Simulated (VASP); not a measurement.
# NiMoIrPdW (P-3m1) in VASP: a series of runs

The runs below take NiMoIrPdW through band structure, density of states, optical spectrum, with RPBE, revPBE, PBE.

Program: VASP 6.6.1. These are calculated values, not measurements. Logs are shortened: lines on timing, memory, paths and dates and some standing lists are left out, and cuts for length are marked.

## Step 1: The structure

Symmetry: P-3m1, No. 164, trigonal system. The conventional cell has a = 2.789 Å, b = 2.789 Å, c = 22.139 Å, α = 90.00°, β = 90.00°, γ = 120.00°. Ni (site symmetry 3m) has 3 Mo at 2.57 Å and 3 Pd at 2.67 Å and 6 Ni at 2.79 Å as nearest neighbours. Mo (site symmetry 3m) has 3 Ni at 2.57 Å and 3 Ir at 2.77 Å and 6 Mo at 2.79 Å as nearest neighbours. Pd (site symmetry 3m) has 3 Ni at 2.67 Å and 9 Pd at 2.79 to 2.87 Å as nearest neighbours. Around Ir (site symmetry 3m) lie 3 W at 2.77 Å and 3 Mo at 2.77 Å and 6 Ir at 2.79 Å. W (site symmetry 3m) has 3 Ir at 2.77 Å and 9 W at 2.79 to 2.95 Å as nearest neighbours.

The cell was built by a generator and needn't be a form met in nature.

## Step 2: Band structure, RPBE, collinear spin, ferromagnetic start

POSCAR

```
NiMoIrPdW                               
1.0
    2.7891782902     -0.0000035350      0.0000003719
   -1.3945972395      2.4155011052     -0.0000003719
    0.0000029489     -0.0000017025     22.1392239288
  Ni              Mo              Pd              Ir              W             
     2     2     2     2     2
Direct
     0.3333338114817503    0.6666661885181372    0.8501153871727681
     0.6666661885182499    0.3333338114818632    0.1498846128272317
     0.6666661131209439    0.3333338868792294    0.7594571170774804
     0.3333338868790564    0.6666661131207706    0.2405428829225196
     0.3333331817977006    0.6666668182022500    0.0535462459062052
     0.6666668182022991    0.3333331817977500    0.9464537540937950
     0.3333346677311215    0.6666653322686891    0.6575754160926307
     0.6666653322688785    0.3333346677313111    0.3424245839073694
     0.3333330892686254    0.6666669107312564    0.4442036189772782
     0.6666669107313744    0.3333330892687437    0.5557963810227220
```

INCAR.step1

```
SYSTEM = NiMoIrPdW
ALGO     = Normal         ! electronic algorithm
EDIFF    = 1E-7           ! SCF threshold, eV
ENCUT    = 520            ! plane-wave cutoff, eV
GGA      = RP             ! functional
ISIF     = 2              ! what is computed and relaxed
ISMEAR   = -1             ! smearing method
ISPIN    = 2              ! spin polarisation
KPAR     = 4            
LASPH    = .TRUE.         ! aspherical terms in the spheres
LCHARG   = .TRUE.         ! write CHGCAR
LMAXMIX  = 4              ! l up to which the mixer works
LORBIT   = 11             ! projections on sites
LREAL    = .FALSE.        ! projectors in reciprocal space
LWAVE    = .FALSE.        ! write WAVECAR
MAGMOM   = 1 1 1 1 0 0 0.6 0.6 0 0 ! initial moments
NBANDS   = 72             ! bands
NELM     = 100            ! most SCF steps
PREC     = Accurate       ! precision mode
SIGMA    = 0.05           ! smearing width, eV
```

KPOINTS.step1

```
k-points
0
G
  11 11 2
  0 0 0
```

INCAR.step2

```
SYSTEM = NiMoIrPdW
ALGO     = Normal         ! electronic algorithm
EDIFF    = 1E-7           ! SCF threshold, eV
ENCUT    = 520            ! plane-wave cutoff, eV
GGA      = RP             ! functional
ICHARG   = 11             ! starting density
ISIF     = 2              ! what is computed and relaxed
ISMEAR   = 0              ! smearing method
ISPIN    = 2              ! spin polarisation
KPAR     = 4            
LASPH    = .TRUE.         ! aspherical terms in the spheres
LCHARG   = .FALSE.        ! write CHGCAR
LMAXMIX  = 4              ! l up to which the mixer works
LORBIT   = 11             ! projections on sites
LREAL    = .FALSE.        ! projectors in reciprocal space
LWAVE    = .FALSE.        ! write WAVECAR
MAGMOM   = 1 1 1 1 0 0 0.6 0.6 0 0 ! initial moments
NBANDS   = 72             ! bands
NELM     = 100            ! most SCF steps
PREC     = Accurate       ! precision mode
SIGMA    = 0.05           ! smearing width, eV
```

KPOINTS.step2

```
path GMKGALHA,LM,KH
20
line-mode
reciprocal
 0.0000000000  0.0000000000  0.0000000000  G
 0.5000000000  0.0000000000  0.0000000000  M

 0.5000000000  0.0000000000  0.0000000000  M
 0.3333333333  0.3333333333  0.0000000000  K

 0.3333333333  0.3333333333  0.0000000000  K
 0.0000000000  0.0000000000  0.0000000000  G

 0.0000000000  0.0000000000  0.0000000000  G
 0.0000000000  0.0000000000  0.5000000000  A

 0.0000000000  0.0000000000  0.5000000000  A
 0.5000000000  0.0000000000  0.5000000000  L

 0.5000000000  0.0000000000  0.5000000000  L
 0.3333333333  0.3333333333  0.5000000000  H

 0.3333333333  0.3333333333  0.5000000000  H
 0.0000000000  0.0000000000  0.5000000000  A

 0.5000000000  0.0000000000  0.5000000000  L
 0.5000000000  0.0000000000  0.0000000000  M

 0.3333333333  0.3333333333  0.0000000000  K
 0.3333333333  0.3333333333  0.5000000000  H
```

Potentials or basis: VASP PAW PBE potentials, release 64 (Ni, Mo_sv, Pd, Ir, W_sv).

On the command line:

```console
cat potpaw_PBE.64/Ni/POTCAR potpaw_PBE.64/Mo_sv/POTCAR potpaw_PBE.64/Pd/POTCAR potpaw_PBE.64/Ir/POTCAR potpaw_PBE.64/W_sv/POTCAR > POTCAR
cp INCAR.step1 INCAR
cp KPOINTS.step1 KPOINTS
mpirun -np 4 vasp_std > vasp.out
cp INCAR.step2 INCAR
cp KPOINTS.step2 KPOINTS
mpirun -np 4 vasp_std > vasp.out
```

OUTCAR:

```text
SYSTEM = NiMoIrPdW
   EDIFF = 1E-7
   ENCUT = 520
   GGA = RP
   ICHARG = 11
   ISIF = 2
   ISMEAR = 0
   ISPIN = 2
   LASPH = .TRUE.
   LORBIT = 11
   LREAL = .FALSE.
   NELM = 100
   PREC = Accurate

 ion  position               nearest neighbor table
   1  0.333  0.667  0.850-   3 2.57   3 2.57   3 2.57   6 2.67   6 2.67   6 2.67
   2  0.667  0.333  0.150-   4 2.57   4 2.57   4 2.57   5 2.67   5 2.67   5 2.67
   3  0.667  0.333  0.759-   1 2.57   1 2.57   1 2.57   7 2.77   7 2.77   7 2.77
   4  0.333  0.667  0.241-   2 2.57   2 2.57   2 2.57   8 2.77   8 2.77   8 2.77
   5  0.333  0.667  0.054-   2 2.67   2 2.67   2 2.67   6 2.87   6 2.87   6 2.87
   6  0.667  0.333  0.946-   1 2.67   1 2.67   1 2.67   5 2.87   5 2.87   5 2.87
   7  0.333  0.667  0.658-  10 2.77  10 2.77  10 2.77   3 2.77   3 2.77   3 2.77
   8  0.667  0.333  0.342-   9 2.77   9 2.77   9 2.77   4 2.77   4 2.77   4 2.77
   9  0.333  0.667  0.444-   8 2.77   8 2.77   8 2.77  10 2.95  10 2.95  10 2.95
  10  0.667  0.333  0.556-   7 2.77   7 2.77   7 2.77   9 2.95   9 2.95   9 2.95

  LATTYP: Found a hexagonal cell.
 ALAT       =     2.7891782902
 C/A-ratio  =     7.9375434717

  Lattice vectors:

 A1 = (   2.7891782902,  -0.0000035350,   0.0000003719)
 A2 = (  -1.3945972395,   2.4155011052,  -0.0000003719)
 A3 = (   0.0000029489,  -0.0000017025,  22.1392239288)

Analysis of symmetry for initial positions (statically):
=====================================================================
 Subroutine PRICEL returns:
 Original cell was already a primitive cell.

 Routine SETGRP: Setting up the symmetry group for a
 hexagonal supercell.

 Subroutine GETGRP returns: Found 12 space group operations
 (whereof 12 operations were pure point group operations)
 out of a pool of 24 trial point group operations.

The static configuration has the point symmetry D_3d.

Analysis of symmetry for dynamics (positions and initial velocities):
=====================================================================
 Subroutine PRICEL returns:
 Original cell was already a primitive cell.

 Routine SETGRP: Setting up the symmetry group for a
 hexagonal supercell.

 Subroutine GETGRP returns: Found 12 space group operations
 (whereof 12 operations were pure point group operations)
 out of a pool of 24 trial point group operations.

The dynamic configuration has the point symmetry D_3d.

Analysis of structural, dynamic, and magnetic symmetry:
=====================================================================
 Subroutine PRICEL returns:
 Original cell was already a primitive cell.

 Routine SETGRP: Setting up the symmetry group for a
 hexagonal supercell.

 Subroutine GETGRP returns: Found 12 space group operations
 (whereof 12 operations were pure point group operations)
 out of a pool of 24 trial point group operations.

The overall configuration has the point symmetry D_3d.

 Subroutine INISYM returns: Found 12 space group operations
 (whereof 12 operations are pure point group operations),
 and found     1 'primitive' translations

----------------------------------------------------------------------------------------

                                     Primitive cell

  volume of cell :     149.1577

  direct lattice vectors                    reciprocal lattice vectors
     2.789178290 -0.000003535  0.000000372     0.358528795  0.206997739 -0.000000032
    -1.394597239  2.415501105 -0.000000372     0.000000525  0.413993076  0.000000032
     0.000002949 -0.000001703 22.139223929    -0.000000006  0.000000003  0.045168702

  length of vectors
     2.789178290  2.789183940 22.139223929     0.413993914  0.413993076  0.045168702

  position of ions in fractional coordinates (direct lattice)
     0.333333811  0.666666189  0.850115387
     0.666666189  0.333333811  0.149884613
[... 84 lines left out ...]
   ENCUT  =  520.0 eV  38.22 Ry    6.18 a.u.   5.19  5.19 41.16*2*pi/ulx,y,z
   NELM   =    100;   NELMIN=  2; NELMDL=  0     # of ELM steps
   EDIFF  = 0.1E-06   stopping-criterion for ELM
   LREAL  =      F    real-space projection
   EDIFFG = 0.1E-05   stopping-criterion for IOM
   NSW    =      0    number of steps for IOM
   IBRION =     -1    ionic relax: 0-MD 1-quasi-New 2-CG
   NFREE  =      0    steps in history (QN), initial steepest desc. (CG)
   ISIF   =      2    stress and relaxation
   ISYM   =      2    0-nonsym 1-usesym 2-fastsym
   POTIM  = 0.5000    time-step for ionic-motion
   TEBEG  =    0.0;   TEEND  =   0.0 temperature during run
   PSTRESS=    0.0 pullay stress
   NELECT =     114.0000    total number of electrons
   NUPDOWN=      -1.0000    fix difference up-down
   EMIN   =  10.00;   EMAX   =-10.00  energy-range for DOS
   EFERMI =   0.00;   METHOD = LEGACY
   ISMEAR =     0;   SIGMA  =   0.05  broadening in eV -4-tet -1-fermi 0-gaus
   EFERMI_NEDOS =   21; number of points for ismear=-14 and -15
   IALGO  =     38    algorithm
   IMIX   =      4    mixing-type and parameters
     AMIX     =   0.40;   BMIX     =  1.00
     AMIX_MAG =   1.60;   BMIX_MAG =  1.00
  volume/ion in A,a.u.               =      14.92       100.66
  Fermi-wavevector in a.u.,A,eV,Ry     =   1.496791  2.828525 30.482278  2.240384
  Thomas-Fermi vector in A             =   2.608762
   LORBIT       =     11    0 simple, 1 ext, 2 COOP (PROOUT), +10 PAW based schemes
   GGA     = RP    functional components
   LHFCALC =     F    Hartree Fock is set to
   AEXX    =    0.0000 exact exchange contribution
   IVDW    =     0    specifies the selected vdW correction
   LEPSILON=     F    determine dielectric tensor
   LRPA    =     F    only Hartree local field effects (RPA)
 spin polarized calculation
 Gauss-broadening in eV      SIGMA  =   0.05
  energy-cutoff  :      520.00
  volume of cell :      149.16
 maximum number of plane-waves:      4056
 NGX is ok and might be reduce to    24

 number of electron     113.9999924 magnetization      -0.0009230

 Free energy of the ion-electron system (eV)
  ---------------------------------------------------
  ext. energy  EPLUGINS =         0.00000000
  ---------------------------------------------------
  free energy    TOTEN  =       -80.85108355 eV

  energy without entropy =      -80.83815187  energy(sigma->0) =      -80.84461771

 E-fermi :  10.0413     XC(G=0): -13.1320

 val. band max:       10.0401819591   @ k =   0.1754   0.1754   0.0000
 cond. band min:      10.0413229838   @ k =   0.4561   0.0877   0.0000
 fundamental gap:      0.0011410247
 Fermi energy:        10.0412639053

 spin component 1

 k-point     1 :       0.0000    0.0000    0.0000
  band No.  band energies     occupation
      1     -63.8522      1.00000
      2     -63.8181      1.00000
      3     -50.9870      1.00000
      4     -50.9870      1.00000
      5     -28.3758      1.00000
      6     -27.9400      1.00000
[... 1717 lines left out ...]
     68      13.5823      0.00000
     69      14.1511      0.00000

 [... further k-points ...]

 spin component 2

 k-point     1 :       0.0000    0.0000    0.0000
  band No.  band energies     occupation
      1     -63.8522      1.00000
      2     -63.8181      1.00000
      3     -50.9871      1.00000
      4     -50.9871      1.00000
      5     -28.3758      1.00000
      6     -27.9400      1.00000
[... 1717 lines left out ...]
     68      13.5823      0.00000
     69      14.1511      0.00000

 [... further k-points ...]

 [bands above 69 left out]

------------------------ aborting loop because EDIFF is reached ----------------------------------------

  FORCE on cell =-STRESS in cart. coord.  units (eV):
  Direction    XX          YY          ZZ          XY          YZ          ZX
  --------------------------------------------------------------------------------------
  -------------------------------------------------------------------------------------
  Total       26.0521952     26.0521970     36.3222049     -0.0001203     -0.0000048      0.0000083
  in kB      279.8396919    279.8397110    390.1550163     -0.0012924     -0.0000515      0.0000893
  external PRESSURE =     316.6114730 kB  Pullay stress =       0.0000000 kB

 VOLUME and BASIS-vectors are now :
 -----------------------------------------------------------------------------
  energy-cutoff  :      520.00
  volume of cell :      149.16
      direct lattice vectors                 reciprocal lattice vectors
     2.789178290 -0.000003535  0.000000372     0.358528795  0.206997739 -0.000000032
    -1.394597239  2.415501105 -0.000000372     0.000000525  0.413993076  0.000000032
     0.000002949 -0.000001703 22.139223929    -0.000000006  0.000000003  0.045168702

 POSITION                                       TOTAL-FORCE (eV/Angst)
 -----------------------------------------------------------------------------------
     -0.00000      1.61033     18.82089        -0.000000      0.000000     -0.218369
      1.39458      0.80517      3.31833         0.000000     -0.000000      0.218369
      1.39459      0.80516     16.81379         0.000000     -0.000000      0.409439
     -0.00000      1.61033      5.32543        -0.000000      0.000000     -0.409439
     -0.00001      1.61033      1.18547         0.000000     -0.000000      0.219541
      1.39459      0.80516     20.95375        -0.000000      0.000000     -0.219541
      0.00000      1.61033     14.55821         0.000000     -0.000000      0.269843
      1.39458      0.80517      7.58101        -0.000000      0.000000     -0.269843
     -0.00001      1.61033      9.83432         0.000000     -0.000000      0.245628
      1.39459      0.80516     12.30490        -0.000000      0.000000     -0.245628
 -----------------------------------------------------------------------------------
    total drift:                                0.000000     -0.000000      0.000000

  FREE ENERGIE OF THE ION-ELECTRON SYSTEM (eV)
  ---------------------------------------------------
  free  energy   TOTEN  =       -80.8510835488 eV

  energy  without entropy=      -80.8381518712  energy(sigma->0) =      -80.84461771

 total charge

# of ion       s       p       d       tot
------------------------------------------
    1        0.454   0.374   8.473   9.301
    2        0.454   0.374   8.473   9.301
    3        2.374   6.177   4.114  12.666
    4        2.374   6.177   4.114  12.666
    5        0.479   0.371   8.438   9.287
    6        0.479   0.371   8.438   9.287
    7        0.662   0.693   6.847   8.201
    8        0.662   0.693   6.847   8.201
    9        2.385   6.299   3.385  12.069
   10        2.385   6.299   3.385  12.069
--------------------------------------------------
tot         12.708  27.826  62.514 103.048

 magnetization (x)

# of ion       s       p       d       tot
------------------------------------------
    1       -0.000   0.000  -0.000  -0.000
    2       -0.000   0.000  -0.000  -0.000
    3       -0.000  -0.000  -0.000  -0.000
    4       -0.000  -0.000  -0.000  -0.000
    5        0.000   0.000  -0.000  -0.000
    6        0.000   0.000  -0.000  -0.000
    7        0.000   0.000   0.000   0.000
    8        0.000   0.000   0.000   0.000
    9       -0.000  -0.000   0.000   0.000
   10       -0.000  -0.000   0.000   0.000
--------------------------------------------------
tot         -0.000   0.000  -0.001  -0.001
```

It took 28 min on 4 MPI ranks of Intel Xeon Platinum 8175M at 2.50GHz (Skylake/Cascade Lake), shared host; peak memory 2.5 GiB.

Results:

```
Band gap along the path : none (metal or under the smearing width)
Net moment              : 0.00 μB per cell
```

Caveat: the log is that of the step along the path at fixed density, whose energy, stress, charges and moments have no meaning; the PAW data sets were made with another functional, which shifts forces and pressure a little; spin-orbit coupling is left out, which moves the levels of the heavy elements.

(Part 1 of 4 ends here.)
